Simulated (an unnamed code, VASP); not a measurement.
# SiTe2: VASP beside the unnamed code

One calculation is typed for both programs; each brings its own data sets. How far apart do they land? The cell is generated by rule, not measured, and may not be a known phase. The cell is taken from a series of runs on this material, whose earlier steps may have relaxed, scaled, displaced or heated it; both programs get it as it stands.

Program: the unnamed code. Level of theory: plane waves, with VASP 6.6.1 beside it; r2SCAN. Results are calculated unless marked as measured.

The structure was built from a prototype and need not be the compound's stable phase.

## 1. Set-up

Symmetry: Pm, No. 6, monoclinic system. The conventional cell has a = 6.484 Å, b = 4.022 Å, c = 6.484 Å, α = 90.00°, β = 90.00°, γ = 90.00°. Si has 6 Te at 2.69 to 2.78 Å nearest. Nearest to Si lie 6 Te at 2.70 to 2.84 Å. Te has 3 Si at 2.71 to 2.78 Å nearest. Te has 3 Si at 2.71 to 2.76 Å nearest. Nearest to Te lie 3 Si at 2.70 to 2.73 Å. Te has 3 Si at 2.69 to 2.84 Å nearest. Farther neighbours and most contacts between anions are not listed.

## 2. The unnamed code: single point, r2SCAN

The unnamed code runs on its default PAW (the set named soft_2) files.

A single point takes one fixed geometry, so differences don't come from the geometry; what else differs is listed under the comparison.

input.yaml

```yaml
crystal:
  lattice:
    - [6.4836180842, 0.0, 0.0]
    - [0.0, 6.4836180842, 0.0]
    - [0.0, 0.0, 4.0218749053]
  atoms:
    - { symbol: Si, position: [0.0036977249, -0.0050903699, 0.0] }
    - { symbol: Si, position: [0.5083668105, 0.4909312507, 0.5] }
    - { symbol: Te, position: [0.2990642385, 0.3047280241, 0.0] }
    - { symbol: Te, position: [0.6950500985, 0.7007138841, 0.0] }
    - { symbol: Te, position: [0.803622188, 0.1968302002, 0.5] }
    - { symbol: Te, position: [0.199608048, 0.8008443402, 0.5] }
kpoints:
  mp_grid: { grid: [6, 6, 12] }
hamiltonian:
  xc: r2scan
scf:
  occupations: { method: methfessel_paxton, width: 0.2 }
output:
  forces: true
  stress: true
  eigenvalues: true
```

The run is started by

```sh
$ dft run input.yaml --threads 8 --pin off --max-ram 14336MiB --backend cpu --events-out ev --progress --plain --runs-dir out
```

Numbers of over 12 decimals in the logs are rounded to 6 here.

Log:

```text
Engine: dft, aarch64-unknown-linux-gnu
Pseudopotentials: kind: paw
Pseudopotential: Si, paw, valence charge 4, recommended cutoff 500 eV (meta_gga), Si.paw
Pseudopotential: Te, paw, valence charge 16, recommended cutoff 500 eV (meta_gga), Te.paw
Functional definition: r2SCAN
  parameter k0 = 0.174
  parameter k1 = 0.065
  parameter a1 = 4.9479
  exchange = r2scan_x(k0 = k0, k1 = k1, a1 = a1)
  correlation = r2scan_c
Crystal: 6 atoms, lattice volume = 169.069 Å³
Basis set: ecut = 500 eV, 4307 PW (Γ), exchange–correlation on 192×192×120 points (64 copies of the dense FFT grid, shifted against one another)
Bands: 44, of which v1, the nominal top of the filled ones, is band 36 counted from 1 (35 counted from 0)
Symmetry: 2 space group operations
Space group: Pm (ITA 6), of the structure as read, at distance tolerance 5.5e-5 Å
k-points: 140 of 432 (time reversal used)
Non-local potential: Si, projectors of the file, l = 0: 2, l = 1: 2, l = 2: 2
Non-local potential: Te, projectors of the file, l = 0: 2, l = 1: 2, l = 2: 2, l = 3: 2
PAW form: soft (Blöchl's): semilocal exchange-correlation on the pseudo side does not see the compensation charge
PAW frozen core: Si, regenerated for the run's functional (the file was generated under x = pbe(κ = 0.804, μ = 0.219515), c = pbe(β = 0.066725))
PAW frozen core: Te, regenerated for the run's functional (the file was generated under x = pbe(κ = 0.804, μ = 0.219515), c = pbe(β = 0.066725))
PAW one-centre angular grid: Si, 302 points (default); XC on 160 Gauss nodes
PAW one-centre angular grid: Te, 590 points (default); XC on 160 Gauss nodes
Initial density: superposition of atomic densities (neutral atoms: chi_scale 0, normalization atom), corrected by the library's trained network
Initial wavefunctions: pseudopotential atomic-orbital guess
Functional: x = r2scan, c = r2scan; τ floored in thin density (d = 2e-4 eV/Å³)
SCF iter   1: F=—  HF=-29255.772869 eV  |F-HF|=—  |Δ(HF+E_count)|=         —  Δρ=5.02e-3  dr2=8.18e-2  dr2_τ=8.10e-3  ethr=1.77e-3  ⟨swp⟩=7.2  Hψ=26060  notcnv=0
preconditioner: auto → Kerker (q_TF=auto, 2.366 Å⁻¹)  [metal: Δε(μ)=0.003 eV  Ē_g=8.740 eV  σ=0.200 eV  W_gap=0.01  n_scr=38 (ndim 8)  ℏωp=16.2 eV  f_vac=0.001  D(μ)=3.40/eV (n_scr^D=18)]
SCF iter   2: F=—  HF=-29255.811086 eV  |F-HF|=—  |Δ(HF+E_count)|=   3.82e-2  S|Δr|=    0.00e0  Δρ=3.06e-3  dr2=2.72e-2  dr2_τ=1.04e-4  ethr=1.14e-4  ⟨swp⟩=2.0  Hψ=8753  notcnv=0
SCF iter   3: F=—  HF=-29255.806551 eV  |F-HF|=—  |Δ(HF+E_count)|=   4.54e-3  S|Δr|=    0.00e0  Δρ=5.41e-4  dr2=4.92e-4  dr2_τ=1.26e-5  ethr=3.77e-5  ⟨swp⟩=2.0  Hψ=7448  notcnv=0
SCF iter   4: F=—  HF=-29255.806621 eV  |F-HF|=—  |Δ(HF+E_count)|=   6.96e-5  S|Δr|=    0.00e0  Δρ=2.34e-4  dr2=1.65e-4  dr2_τ=9.42e-7  ethr=6.84e-7  ⟨swp⟩=3.0  Hψ=12262  notcnv=0
SCF iter   5: F=—  HF=-29255.806634 eV  |F-HF|=—  |Δ(HF+E_count)|=   1.35e-5  S|Δr|=    0.00e0  Δρ=8.55e-5  dr2=3.51e-5  dr2_τ=2.06e-7  ethr=2.29e-7  ⟨swp⟩=2.2  Hψ=7165  notcnv=0
SCF iter   6: F=—  HF=-29255.806662 eV  |F-HF|=—  |Δ(HF+E_count)|=   2.71e-5  S|Δr|=    0.00e0  Δρ=3.03e-5  dr2=3.53e-6  dr2_τ=1.69e-8  ethr=4.88e-8  ⟨swp⟩=2.0  Hψ=7966  notcnv=0
SCF iter   7: F=—  HF=-29255.806662 eV  |F-HF|=—  |Δ(HF+E_count)|=   6.40e-7  S|Δr|=    0.00e0  Δρ=9.39e-6  dr2=1.74e-7  dr2_τ=2.70e-9  ethr=4.90e-9  ⟨swp⟩=2.0  Hψ=8090  notcnv=0
SCF iter   8: F=-29255.806662 eV  HF=-29255.806662 eV  |F-HF|=4.90e-9  |Δ(HF+E_count)|=   3.25e-8  S|Δr|=    0.00e0  Δρ=2.89e-6  dr2=1.69e-8  dr2_τ=4.34e-10  ethr=1.39e-10  ⟨swp⟩=11.4  Hψ=26516  notcnv=0
SCF 1 converged in 8 iterations: F = -29255.806662 eV  dr2 = 1.69e-8
  greatest PAW one-centre occupation: 0.997 electrons in one spin orbital (limit 2), on the Te atom at site 5 (counted from 0), in its partial waves of l = 2
SCF converged after 8 iterations
Stability not checked: this state was not tested for a lower state beside it, because cold or Methfessel-Paxton smearing, or corrected tetrahedra, fill the levels in a way that the test cannot read (fill_not_monotonic; see scf.lower_state_search)
Free energy (F): -29255.806662 eV
Harris-Foulkes:  -29255.806662 eV  (|F-HF|=4.90e-9)
Internal energy: -29255.806723 eV  (E = F + TS)
E sigma→0 (E₀):  -29255.806677 eV
Entropy (-TS):   0.000061 eV (0.010 meV/atom)
Fermi energy:    8.346117 eV
Step filling:    the computed levels leave a gap of 0.0016 eV = 0.0 smearing widths at the electron count; against every level under it full and every level over it empty, smearing changes F+E_penalty+E_count by +0.764 meV and its σ→0 estimate by +0.748 meV
--- Per-component energies (eV) ---
  E_band       = -1083.808687
  E_kinetic    = 801.037162
  E_local      = -5257.765393  (includes V_loc(G=0)·N_el)
  E_nonlocal   = -1193.879226
  E_hartree    = 3325.559433
  E_xc         = -562.346270
  E_vxc        = -544.850449  (∫ρ·V_xc dr)
  E_paw        = -19784.261864  (= ΣΔE_a)
  E_vpaw       = -1570.815547  (= ΣTr[D̂ρ^β])
  E_aug_tail   = -0.000147  (compensation charges beyond the density's cutoff)
  E_vtau       = 31.346120  (kinetic-family band-sum trace: ∫τ·v_τ [+ j·A + Jᵃ·Aᵃ] dr)
  E_ewald      = -6585.136975
  E_core_change = 0.986556  (= ΣΔE_core)
  E_smearing   = 0.000061  (= −TS)
  E_closure    = -0.000000  (closes the sum)
  Σ components = -29255.806662   (vs F -29255.806662, Δ=0.00e0)
--- Forces (eV/Å), atoms counted from 1 ---
  atom   1  Si     0.01045919    -0.01499202     0.00000000
  atom   2  Si     0.01839764    -0.02080183     0.00000000
  atom   3  Te    -0.03221429     0.04404512     0.00000000
  atom   4  Te    -0.04695379     0.02927303     0.00000000
  atom   5  Te     0.04149722    -0.03510364     0.00000000
  atom   6  Te     0.00882694    -0.00243719     0.00000000
  max |Σ_I F_I| component: 1.65e-5 eV/Å
--- Stress (GPa, compression-positive) ---
        0.061910      -0.122460       0.000000
       -0.122460       0.057300       0.000000
        0.000000       0.000000      -0.020394
  P = ⅓ Tr σ = 0.0329 GPa (0.329 kbar)
--- Band table (eV; the first three rows and the last of 140) ---
  k-point 0: bands = [... 32 lower, 7.3495, 7.3541, 8.4187, 8.4341, 8.8269, 9.2739, 10.4593, 10.4601, ... 4 higher]
  k-point 1: bands = [... 32 lower, 6.8353, 7.7243, 8.4877, 8.4939, 9.1704, 9.2380, 10.7747, 10.7791, ... 4 higher]
  k-point 2: bands = [... 32 lower, 5.9251, 8.3035, 8.3208, 8.4300, 8.8567, 10.1897, 11.0995, 11.3788, ... 4 higher]
  k-point 139: bands = [... 32 lower, 7.1815, 7.1916, 7.6243, 7.6251, 8.2120, 8.2232, 11.8347, 11.8474, ... 4 higher]
```

Wall time 38 s (8 threads of Arm Neoverse N1, shared host); peak memory 1.5 GiB.

The run ends at a pressure of 0.03 GPa, with forces up to 0.055 eV/Å.

## 3. VASP: single point, r2SCAN

The same cell, functional, mesh and smearing now go to VASP, with its own data sets.

Lines of VASP's logs that name or quote its potential files are left out.

INCAR

```
SYSTEM = SiTe2
PREC = Accurate
ENCUT = 550
EDIFF = 1E-06
NELM = 120
ISMEAR = 1
SIGMA = 0.2
LREAL = .FALSE.
ALGO = Normal
METAGGA = R2SCAN
LASPH = .TRUE.
NBANDS = 22
LORBIT = 11
LWAVE = .FALSE.
LCHARG = .FALSE.
ISIF = 2
GGA_COMPAT = .FALSE.
LMIXTAU = .TRUE.
KPAR = 2
```

POSCAR

```
SiTe2
1.0
    6.4836180842      0.0000000000      0.0000000000
    0.0000000000      6.4836180842      0.0000000000
    0.0000000000      0.0000000000      4.0218749053
Si Te
2 4
Direct
    0.0036977249      0.9949096301      0.0000000000
    0.5083668105      0.4909312507      0.5000000000
    0.2990642385      0.3047280241      0.0000000000
    0.6950500985      0.7007138841      0.0000000000
    0.8036221880      0.1968302002      0.5000000000
    0.1996080480      0.8008443402      0.5000000000
```

KPOINTS

```
Automatic mesh
0
Gamma
6 6 12
0 0 0
```

Potentials, in the order of the species: Si and Te (PBE family, release 64).

The run is started by

```sh
$ mpirun -np 2 vasp_std
```

Log:

```text
[banner, memory and clock lines left out]
running    2 mpi-ranks, on    1 nodes
 distrk:  each k-point on    1 cores,    2 groups
 distr:  one band on    1 cores,    1 groups

 POSCAR found type information on POSCAR SiTe
 POSCAR found :  2 types and       6 ions
|                                                                             |
|               ----> ADVICE to this user running VASP <----                  |
|                                                                             |
|     You enforced a specific xc type in the INCAR file but a different       |
|     [... a line on the potential file left out ...]
|     I HOPE YOU KNOW WHAT YOU ARE DOING!                                     |
|                                                                             |

 LDA part: xc-table for (None), standard interpolation
 POSCAR, INCAR and KPOINTS ok, starting setup
 FFT: planning ... GRIDC
 FFT: planning ... GRID_SOFT
 FFT: planning ... GRID
 WAVECAR not read
 entering main loop
       N       E                     dE             d eps       ncg     rms          rms(c)
DAV:   1     0.426598050085E+02    0.42660E+02   -0.12594E+04  6160   0.126E+03
DAV:   2    -0.111562094465E+03   -0.15422E+03   -0.14737E+03  7956   0.180E+02
DAV:   3    -0.122382363616E+03   -0.10820E+02   -0.10400E+02  7698   0.495E+01
DAV:   4    -0.122623017694E+03   -0.24065E+00   -0.23976E+00  7566   0.857E+00
DAV:   5    -0.122630320190E+03   -0.73025E-02   -0.73003E-02  8490   0.155E+00    0.109E+01
DAV:   6    -0.119012704621E+03    0.36176E+01   -0.31472E-01  6850   0.447E+00    0.785E+00
DAV:   7    -0.115498550685E+03    0.35142E+01   -0.19694E+00  7360   0.720E+00    0.415E+00
DAV:   8    -0.117099821913E+03   -0.16013E+01   -0.41012E-01  6718   0.435E+00    0.841E-01
DAV:   9    -0.117479297960E+03   -0.37948E+00   -0.13534E-01  7342   0.249E+00    0.710E-01
DAV:  10    -0.117568551909E+03   -0.89254E-01   -0.81069E-02  6550   0.240E+00    0.255E-01
DAV:  11    -0.117571241045E+03   -0.26891E-02   -0.91070E-03  6748   0.704E-01    0.247E-01
DAV:  12    -0.117569417847E+03    0.18232E-02   -0.41549E-03  7144   0.485E-01    0.182E-01
DAV:  13    -0.117571849004E+03   -0.24312E-02   -0.58297E-04  7324   0.184E-01    0.109E-01
DAV:  14    -0.117575215144E+03   -0.33661E-02   -0.15778E-03  6514   0.323E-01    0.501E-02
DAV:  15    -0.117575243641E+03   -0.28497E-04   -0.58611E-05  7840   0.473E-02    0.403E-02
DAV:  16    -0.117575278967E+03   -0.35326E-04   -0.24947E-05  6670   0.423E-02    0.189E-02
DAV:  17    -0.117575300022E+03   -0.21055E-04   -0.97739E-06  7228   0.255E-02    0.169E-02
DAV:  18    -0.117575321424E+03   -0.21402E-04   -0.81352E-06  6538   0.271E-02    0.105E-02
DAV:  19    -0.117575322879E+03   -0.14548E-05   -0.85292E-07  3692   0.841E-03    0.638E-03
DAV:  20    -0.117575322936E+03   -0.57729E-07   -0.14554E-07  3410   0.289E-03
   1 F= -.11757532E+03 E0= -.11757535E+03  d E =0.871434E-04
```

Hardware: 2 MPI ranks of AMD EPYC 9R45 (Zen 5), shared host.

From OUTCAR (step 3):

```text
ion  position               nearest neighbor table
   1  0.004  0.995  0.000-   6 2.69   6 2.69   5 2.73   5 2.73   4 2.76   3 2.78
   2  0.508  0.491  0.500-   5 2.70   3 2.71   3 2.71   4 2.71   4 2.71   6 2.84
   3  0.299  0.305  0.000-   2 2.71   2 2.71   1 2.78   4 3.63
   4  0.695  0.701  0.000-   2 2.71   2 2.71   1 2.76   3 3.63
   5  0.804  0.197  0.500-   2 2.70   1 2.73   1 2.73   6 3.63
   6  0.200  0.801  0.500-   1 2.69   1 2.69   2 2.84   5 3.63

  LATTYP: Found a simple tetragonal cell.
 ALAT       =     6.4836180842
 C/A-ratio  =     0.6203133579

 Subroutine GETGRP returns: Found  2 space group operations
 (whereof  2 operations were pure point group operations)

The static configuration has the point symmetry C_1h.

 Found    140 irreducible k-points:

   k-points           NKPTS =    140   k-points in BZ     NKDIM =    140   number of bands    NBANDS=     22

   dimension x,y,z NGX =    50 NGY =   50 NGZ =   32
   dimension x,y,z NGXF=   100 NGYF=  100 NGZF=   64

   ENCUT  =  550.0 eV  40.42 Ry    6.36 a.u.  12.40 12.40  7.69*2*pi/ulx,y,z

   NELECT =      32.0000    total number of electrons

 k-points in reciprocal lattice and weights: Automatic mesh
   0.00000000  0.00000000  0.00000000       0.002
   0.16666667  0.00000000  0.00000000       0.005
   0.00000000  0.16666667  0.00000000       0.005
   0.33333333  0.00000000  0.00000000       0.005
   0.00000000  0.33333333  0.00000000       0.005
   0.50000000  0.00000000  0.00000000       0.002
   0.00000000  0.50000000  0.00000000       0.002
   0.16666667  0.16666667  0.00000000       0.005
  -0.16666667  0.16666667  0.00000000       0.005
[...]
-0.33333333  0.50000000  0.50000000       0.005
   0.50000000  0.50000000  0.50000000       0.002

 average (electrostatic) potential at core
       1 -87.5301       2 -87.5295       3 -93.3295       4 -93.3295       5 -93.3283
       6 -93.3267

 E-fermi :   5.9964

 k-point     1 :       0.0000    0.0000    0.0000
  band No.  band energies     occupation
    ...
     10       2.0897      2.00000
     11       3.8863      2.00000
     12       4.5164      2.00000
     13       4.9995      2.00000
     14       5.0040      2.00000
     15       6.0705      0.41831
     16       6.0858      0.32087
     17       6.4737     -0.00379
     18       6.9274     -0.00000
     19       8.1059     -0.00000
    ...

 k-point     2 :       0.1667    0.0000    0.0000
  band No.  band energies     occupation
    ...
     11       3.6460      2.00000
     12       4.2608      2.00000
     13       5.0399      2.00000
     14       5.1536      2.00000
     15       5.8173      2.02139
     16       6.0764      0.37968
     17       6.4914     -0.00259
     18       6.6689     -0.00002
     19       8.0659     -0.00000
     20       8.3517     -0.00000
    ...

 k-point     3 :       0.0000    0.1667    0.0000
  band No.  band energies     occupation
    ...
     11       3.6459      2.00000
     12       4.2607      2.00000
     13       5.0417      2.00000
     14       5.1519      2.00000
     15       5.8198      2.01686
     16       6.0741      0.39473
     17       6.4937     -0.00246
     18       6.6669     -0.00002
     19       8.0676     -0.00000
     20       8.3498     -0.00000
    ...

  Total        0.0907873      0.0857584      0.0204999     -0.1293838      0.0000000      0.0000000
  in kB        0.8603440      0.8126877      0.1942672     -1.2261030      0.0000000      0.0000000
  external PRESSURE =       0.6224329 kB  Pullay stress =       0.0000000 kB

  energy-cutoff  :      550.00
  volume of cell :      169.07
      direct lattice vectors                 reciprocal lattice vectors
     6.483618084  0.000000000  0.000000000     0.154234871  0.000000000  0.000000000
     0.000000000  6.483618084  0.000000000     0.000000000  0.154234871  0.000000000
     0.000000000  0.000000000  4.021874905     0.000000000  0.000000000  0.248640254

 POSITION                                       TOTAL-FORCE (eV/Angst)
 -----------------------------------------------------------------------------------
      0.02397      6.45061      0.00000         0.008551     -0.012550      0.000000
      3.29606      3.18301      2.01094         0.015646     -0.017732      0.000000
      1.93902      1.97574      0.00000        -0.035929      0.040078      0.000000
      4.50644      4.54316      0.00000        -0.043374      0.032586      0.000000
      5.21038      1.27617      2.01094         0.040237     -0.033884      0.000000
      1.29418      5.19237      2.01094         0.014869     -0.008497      0.000000
 -----------------------------------------------------------------------------------
    total drift:                               -0.000001      0.000068      0.000000

  FREE ENERGIE OF THE ION-ELECTRON SYSTEM (eV)
  ---------------------------------------------------
  free  energy   TOTEN  =      -117.5753229364 eV

  energy  without entropy=     -117.5754100797  energy(sigma->0) =     -117.57535198

 total charge
# of ion       s       p       d       tot
------------------------------------------
    1        0.788   0.699   0.000   1.487
    2        0.788   0.699   0.000   1.487
    3        1.398   1.961   0.041   3.400
    4        1.398   1.962   0.041   3.400
    5        1.396   1.969   0.041   3.406
    6        1.399   1.958   0.041   3.398
--------------------------------------------------
tot          7.168   9.247   0.164  16.579

[... 3 further parts left out ...]
```

The run ends at a pressure of 0.06 GPa, with forces up to 0.054 eV/Å.

## 4. Comparison

Known differences besides the potentials themselves: VASP keeps PBE cores, the unnamed code makes them for the functional; the data sets hold 72 valence electrons in the unnamed code (on its default PAW (the set named soft_2) files) and 32 in VASP; the cutoff is 500 eV in the unnamed code and 550 eV in VASP. Total energies have different zeros and are not compared.

Both answers:

| quantity | unnamed code | VASP | difference |
| --- | --- | --- | --- |
| pressure (GPa) | 0.03 | 0.06 | -0.03 |

Forces (eV/Å; atoms numbered as in POSCAR):

```
atom       unnamed x, y, z          VASP x, y, z
 Si1  0.010, -0.015, 0.000  0.009, -0.013, 0.000
 Si2  0.018, -0.021, 0.000  0.016, -0.018, 0.000
 Te3  -0.032, 0.044, 0.000  -0.036, 0.040, 0.000
 Te4  -0.047, 0.029, 0.000  -0.043, 0.033, 0.000
 Te5  0.041, -0.035, 0.000  0.040, -0.034, 0.000
 Te6  0.009, -0.002, 0.000  0.015, -0.008, 0.000
```

The forces differ by 2.9 meV/Å r.m.s., which is 12.7 % of the r.m.s. force of 0.023 eV/Å (both taken over all components).

## 5. Summary of results

| Item | Value |
| --- | --- |
| difference in pressure (single point, r2SCAN) | -0.029 GPa |

What this shows: The difference in pressure is -0.029 GPa (single point, r2SCAN), within the 1 GPa picked in this series as the mark of a large difference. The data sets hold unlike numbers of valence electrons (72 in the unnamed code and 32 in VASP), so part of the differences may come from the potentials. Such differences can come from data sets, numerical settings and the points named under the comparisons, not from the functional's error against experiment.

[Lines on the potential files, build, host, timing and source positions are cut from VASP's logs without a mark.]

[Logs are printed without paths, hosts, clocks, repeated set-up lines and the standing remarks that a program may print on its own settings, such as how far it seeks lower states.]

[Hosts, paths, dates, database ids (printed as entryN), source tags and the programs' standing remarks are cut or masked in the printed files.]

[VASP runs that did not converge can be left out without a line of their own.]
